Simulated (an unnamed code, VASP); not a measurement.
## Cross-check of SiSnSe3 between VASP and the unnamed code

One calculation is typed for both programs; each brings its own data sets. How far apart do they land? The cell is generated by rule, not measured, and may not be a known phase. The cell is taken from a series of runs on this material, whose earlier steps may have relaxed, scaled, displaced or heated it; both programs get it as it stands.

Calculated with the unnamed code; plane waves, with VASP 6.6.1 beside it; LDA.

The structure was built from a prototype and need not be the compound's stable phase.

### Step 1. The starting structure

The structure is cubic, space group Pm-3m (No. 221). The conventional cell has a = 4.789 Å, b = 4.789 Å, c = 4.789 Å, α = 90.00°, β = 90.00°, γ = 90.00°. Nearest to Sn lie 12 Se at 3.39 Å. Nearest to Si lie 6 Se at 2.39 Å. Nearest to Se lie 2 Si at 2.39 Å and 4 Sn at 3.39 Å. Farther neighbours and most contacts between anions are not listed.

As a file:

```cif
data_structure
_symmetry_space_group_name_H-M 'P 1'
_symmetry_Int_Tables_number 1
_cell_length_a 4.7893
_cell_length_b 4.7893
_cell_length_c 4.7893
_cell_angle_alpha 90.000
_cell_angle_beta 90.000
_cell_angle_gamma 90.000
_cell_volume 109.86
loop_
_atom_site_label
_atom_site_type_symbol
_atom_site_fract_x
_atom_site_fract_y
_atom_site_fract_z
_atom_site_occupancy
Sn1 Sn 0.00000 0.00000 0.00000 1
Si2 Si 0.50000 0.50000 0.50000 1
Se3 Se 0.50000 0.50000 0.00000 1
Se4 Se 0.50000 0.00000 0.50000 1
Se5 Se 0.00000 0.50000 0.50000 1
```

### Step 2. VASP: zone-centre phonons, LDA

Second derivatives magnify differences that forces hide, and they need a tight electronic threshold.

Lines of VASP's logs that name or quote its potential files are left out.

The input, INCAR:

```
SYSTEM = SiSnSe3
PREC = Accurate
ENCUT = 500
EDIFF = 1E-08
NELM = 120
ISMEAR = 0
SIGMA = 0.27211
LREAL = .FALSE.
ALGO = Normal
GGA = PW92
NBANDS = 24
LORBIT = 11
LWAVE = .FALSE.
LCHARG = .FALSE.
ISIF = 2
IBRION = 8
LASPH = .TRUE.
GGA_COMPAT = .FALSE.
KPAR = 2
```

The input, POSCAR:

```
SiSnSe3
1.0
    4.7893173666      0.0000000000      0.0000000000
    0.0000000000      4.7893173666      0.0000000000
    0.0000000000      0.0000000000      4.7893173666
Sn Si Se
1 1 3
Direct
    0.0000000000      0.0000000000      0.0000000000
    0.5000000000      0.5000000000      0.5000000000
    0.5000000000      0.5000000000      0.0000000000
    0.5000000000      0.0000000000      0.5000000000
    0.0000000000      0.5000000000      0.5000000000
```

The input, KPOINTS:

```
Automatic mesh
0
Gamma
6 6 6
0 0 0
```

The projector-augmented-wave data sets are Sn_d, Si and Se (LDA family, release 64).

The run is started by

```console
$ mpirun -np 2 vasp_std
```

Log:

```text
[banner, memory and clock lines left out]
running    2 mpi-ranks, on    1 nodes
 distrk:  each k-point on    1 cores,    2 groups
 distr:  one band on    1 cores,    1 groups

 POSCAR found type information on POSCAR SnSiSe
 POSCAR found :  3 types and       5 ions
|                                                                             |
|               ----> ADVICE to this user running VASP <----                  |
|                                                                             |
|     You enforced a specific xc type in the INCAR file but a different       |
|     [... a line on the potential file left out ...]
|     I HOPE YOU KNOW WHAT YOU ARE DOING!                                     |
|                                                                             |

 LDA part: xc-table for (Slater(with rela. corr.)+PW92), standard interpolation
 POSCAR, INCAR and KPOINTS ok, starting setup
 FFT: planning ... GRIDC
 FFT: planning ... GRID_SOFT
 FFT: planning ... GRID
 WAVECAR not read
 entering main loop
       N       E                     dE             d eps       ncg     rms          rms(c)
DAV:   1     0.273181848439E+03    0.27318E+03   -0.15524E+04   984   0.157E+03
DAV:   2     0.112582421461E+02   -0.26192E+03   -0.25336E+03  1008   0.393E+02
DAV:   3    -0.222419396882E+02   -0.33500E+02   -0.32651E+02  1256   0.122E+02
DAV:   4    -0.234664001901E+02   -0.12245E+01   -0.12181E+01  1096   0.254E+01
DAV:   5    -0.235010309167E+02   -0.34631E-01   -0.34622E-01  1416   0.443E+00    0.742E+00
DAV:   6    -0.229553089024E+02    0.54572E+00   -0.95212E-01  1168   0.597E+00    0.450E+00
DAV:   7    -0.229280690891E+02    0.27240E-01   -0.19756E-01  1144   0.191E+00    0.179E+00
DAV:   8    -0.229246470694E+02    0.34220E-02   -0.20702E-02  1136   0.107E+00    0.322E-01
DAV:   9    -0.229243591525E+02    0.28792E-03   -0.13093E-03  1096   0.238E-01    0.791E-02
DAV:  10    -0.229243602215E+02   -0.10690E-05   -0.26638E-04  1080   0.792E-02    0.261E-02
DAV:  11    -0.229243623126E+02   -0.20911E-05   -0.24815E-05  1232   0.268E-02    0.977E-03
DAV:  12    -0.229243586935E+02    0.36192E-05   -0.10584E-05  1136   0.140E-02    0.415E-03
DAV:  13    -0.229243587833E+02   -0.89869E-07   -0.13676E-06  1096   0.781E-03    0.106E-03
DAV:  14    -0.229243587829E+02    0.38062E-09   -0.40050E-08  1184   0.168E-03
   1 F= -.22924359E+02 E0= -.22859692E+02  d E =-.129334E+00
 Linear response reoptimize wavefunctions to high precision
DAV:   1    -0.229243587817E+02    0.12178E-08   -0.40566E-09   720   0.559E-04
DAV:   2    -0.229243587819E+02   -0.17280E-09   -0.10386E-09   608   0.285E-04
DAV:   3    -0.229243587818E+02    0.46384E-10   -0.24954E-10   584   0.141E-04
 Linear response DOF=           4
 Linear response progress:
  Degree of freedom:   1/  4
       N       E                     dE             d eps       ncg     rms          rms(c)
RMM:   1    -0.221258334864E+00   -0.22126E+00    0.25352E-01  2393   0.923E+00
RMM:   2    -0.225536961421E+00   -0.42786E-02   -0.12729E-02  3209   0.624E-01    0.533E-02
RMM:   3    -0.225356177876E+00    0.18078E-03   -0.96157E-04  3459   0.174E-01    0.254E-02
RMM:   4    -0.225093886982E+00    0.26229E-03   -0.72134E-05  3578   0.508E-02    0.106E-02
RMM:   5    -0.225017211738E+00    0.76675E-04   -0.85414E-06  3665   0.178E-02    0.537E-03
RMM:   6    -0.225008711470E+00    0.85003E-05   -0.16459E-06  3788   0.681E-03    0.210E-03
RMM:   7    -0.225013955606E+00   -0.52441E-05   -0.43284E-07  3836   0.273E-03    0.773E-04
RMM:   8    -0.225015219645E+00   -0.12640E-05   -0.14294E-07  3700   0.131E-03    0.548E-05
RMM:   9    -0.225014441427E+00    0.77822E-06   -0.12132E-07  3939   0.650E-04    0.217E-05
RMM:  10    -0.225014804383E+00   -0.36296E-06   -0.13470E-07  3984   0.340E-04    0.112E-05
RMM:  11    -0.225014758524E+00    0.45859E-07   -0.46351E-08  3985   0.201E-04    0.548E-06
RMM:  12    -0.225014813174E+00   -0.54650E-07   -0.49570E-08  4030   0.132E-04    0.251E-06
RMM:  13    -0.225014822562E+00   -0.93881E-08   -0.18238E-08  3877   0.915E-05    0.135E-06
 first order change of Fermi-energy   0.19198E-03
 force on displaced ion       1 direction 1 :   2.162   0.000   0.000
 Linear response progress:
  Degree of freedom:   2/  4
       N       E                     dE             d eps       ncg     rms          rms(c)
RMM:   1    -0.238419978145E-01   -0.23842E-01    0.41316E-02  4209   0.727E-01
RMM:   2    -0.223926934212E-01    0.14493E-02   -0.17843E-03  3475   0.184E-01    0.142E-01
RMM:   3    -0.224197241493E-01   -0.27031E-04   -0.32993E-04  3384   0.672E-02    0.768E-02
RMM:   4    -0.225380111308E-01   -0.11829E-03   -0.12529E-04  3355   0.368E-02    0.170E-02
RMM:   5    -0.225258343868E-01    0.12177E-04   -0.10333E-05  3532   0.144E-02    0.196E-03
RMM:   6    -0.225324741593E-01   -0.66398E-05   -0.65593E-07  3555   0.361E-03    0.110E-03
RMM:   7    -0.225293920661E-01    0.30821E-05   -0.53288E-08  3642   0.116E-03    0.326E-04
RMM:   8    -0.225296316236E-01   -0.23956E-06   -0.15185E-08  3718   0.435E-04    0.628E-05
RMM:   9    -0.225298301307E-01   -0.19851E-06    0.84229E-08  3624   0.170E-04    0.232E-05
RMM:  10    -0.225298467385E-01   -0.16608E-07    0.45002E-08  4002   0.629E-05    0.565E-06
RMM:  11    -0.225298410007E-01    0.57378E-08    0.11687E-08  3916   0.319E-05    0.200E-06
 first order change of Fermi-energy   0.11549E-03
 force on displaced ion       2 direction 1 :  -2.718   0.000   0.000
 Linear response progress:
  Degree of freedom:   3/  4
       N       E                     dE             d eps       ncg     rms          rms(c)
RMM:   1    -0.904763406247E-01   -0.90476E-01    0.46954E-02  6442   0.112E+00
RMM:   2    -0.885901395716E-01    0.18862E-02   -0.32236E-03  5657   0.251E-01    0.417E-02
RMM:   3    -0.888343052313E-01   -0.24417E-03   -0.17943E-04  5528   0.595E-02    0.241E-02
RMM:   4    -0.890798203169E-01   -0.24552E-03   -0.46283E-05  5615   0.287E-02    0.790E-03
RMM:   5    -0.891040712232E-01   -0.24251E-04   -0.31639E-06  5819   0.931E-03    0.344E-03
RMM:   6    -0.891008729270E-01    0.31983E-05   -0.16762E-07  5979   0.225E-03    0.125E-03
RMM:   7    -0.890994598634E-01    0.14131E-05   -0.11139E-08  5983   0.604E-04    0.179E-04
RMM:   8    -0.890994464875E-01    0.13376E-07    0.20783E-08  6130   0.223E-04    0.574E-05
RMM:   9    -0.890994218105E-01    0.24677E-07    0.28823E-07  6113   0.111E-04    0.155E-05
RMM:  10    -0.890994289725E-01   -0.71619E-08    0.17358E-07  6460   0.720E-05    0.274E-06
RMM:  11    -0.890994224688E-01    0.65036E-08   -0.86297E-09  6007   0.577E-05    0.488E-07
 first order change of Fermi-energy  -0.14386E-03
 force on displaced ion       3 direction 1 :   1.355   0.000   0.000
 Linear response progress:
  Degree of freedom:   4/  4
       N       E                     dE             d eps       ncg     rms          rms(c)
RMM:   1    -0.944070966503E-01   -0.94407E-01    0.90464E-02  4045   0.120E+00
RMM:   2    -0.900886054507E-01    0.43185E-02   -0.51009E-03  3453   0.305E-01    0.166E-01
RMM:   3    -0.902245710860E-01   -0.13597E-03   -0.64107E-04  3470   0.101E-01    0.838E-02
RMM:   4    -0.904692690585E-01   -0.24470E-03   -0.19334E-04  3682   0.481E-02    0.180E-02
RMM:   5    -0.904811033680E-01   -0.11834E-04   -0.15397E-05  3545   0.174E-02    0.341E-03
RMM:   6    -0.904952650540E-01   -0.14162E-04   -0.11086E-06  3638   0.484E-03    0.171E-03
RMM:   7    -0.904970543898E-01   -0.17893E-05   -0.93140E-08  3708   0.146E-03    0.372E-04
RMM:   8    -0.904979449871E-01   -0.89060E-06   -0.12831E-07  3759   0.445E-04    0.105E-04
RMM:   9    -0.904982572271E-01   -0.31224E-06   -0.26380E-07  3752   0.178E-04    0.358E-05
RMM:  10    -0.904981698507E-01    0.87376E-07    0.95411E-08  4023   0.813E-05    0.801E-06
RMM:  11    -0.904981426800E-01    0.27171E-07   -0.35476E-08  3880   0.483E-05    0.270E-06
RMM:  12    -0.904981496161E-01   -0.69361E-08   -0.85350E-08  3698   0.383E-05    0.105E-06
 first order change of Fermi-energy  -0.27986E-03
 force on displaced ion       3 direction 3 :   0.000   0.000  -8.811
 Linear response finished
```

[end of part 1 of 2]

[Lines on the potential files, build, host, timing and source positions are cut from VASP's logs without a mark.]

[Logs are printed without paths, hosts, clocks, repeated set-up lines and the standing remarks that a program may print on its own settings, such as how far it seeks lower states.]

[Hosts, paths, dates, database ids (printed as entryN), source tags and the programs' standing remarks are cut or masked in the printed files.]

[VASP runs that did not converge can be left out without a line of their own.]
